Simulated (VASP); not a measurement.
A convergence study with VASP on Tc (hcp): a few settings are varied, all else stays as given below, so the limit is that of these other settings. The cell's lengths are 1 % over those of the tabulated start and one atom is moved, so it is off equilibrium.

```
Tc
1.0
    1.38370    -2.39664     0.00000
    1.38370     2.39664     0.00000
    0.00000     0.00000     4.43390
Tc
2
Cartesian
  1.38370   0.79888   1.10848
  1.44430  -0.79888   3.32543
```

Method: PBE GGA, VASP's PBE PAW potentials (set 64) (plane waves; VASP). The last row used: LREAL = Auto, 600 eV cut-off, 13×13×7 Γ-centred mesh, first-order Methfessel-Paxton smearing of 0.10 eV, potentials Tc_pv.

```csv
setting,E (eV/atom),pressure (GPa),largest force (eV/Å),plane waves
"ENCUT = 300, LREAL = .FALSE., PREC = Normal",-10.3473,-6.87,0.124,356
"ENCUT = 400, LREAL = .FALSE., PREC = Normal",?,?,0.126,551
"ENCUT = 500, LREAL = .FALSE., PREC = Normal",-10.3407,-5.74,0.126,766
"ENCUT = 600, LREAL = .FALSE., PREC = Normal",-10.3412,-5.49,0.126,1007
"ENCUT = 500, LREAL = .FALSE., PREC = Accurate",-10.3407,-5.74,0.126,766
"ENCUT = 600, LREAL = .FALSE., PREC = Accurate",-10.3412,-5.49,0.126,1007
"ENCUT = 300, LREAL = Auto, PREC = Normal",-10.3470,-6.78,0.123,356
"ENCUT = 400, LREAL = Auto, PREC = Normal",-10.3426,-6.79,0.129,551
"ENCUT = 500, LREAL = Auto, PREC = Normal",-10.3412,?,0.125,766
"ENCUT = 600, LREAL = Auto, PREC = Normal",-10.3415,-5.52,0.120,1007
"ENCUT = 300, LREAL = Auto, PREC = Accurate",-10.3458,-6.87,0.124,356
"ENCUT = 400, LREAL = Auto, PREC = Accurate",-10.3417,-6.73,0.125,551
"ENCUT = 500, LREAL = Auto, PREC = Accurate",-10.3413,-5.75,0.127,766
"ENCUT = 600, LREAL = Auto, PREC = Accurate",-10.3417,-5.47,0.126,1007
```

**Question.** Some entries are withheld; supply them.

**Answer.** 
- ENCUT = 500, LREAL = Auto, PREC = Normal, pressure (GPa): -5.71
- ENCUT = 400, LREAL = .FALSE., PREC = Normal, E (eV/atom): -10.3414
- ENCUT = 400, LREAL = .FALSE., PREC = Normal, pressure (GPa): -6.72

Left out are rungs that failed or repeat a setting and relaxations that didn't move; long series are thinned to 24 rows.

The compound is Tc in the hcp structure. The cell was not relaxed at this level, it is distorted from the ideal structure.
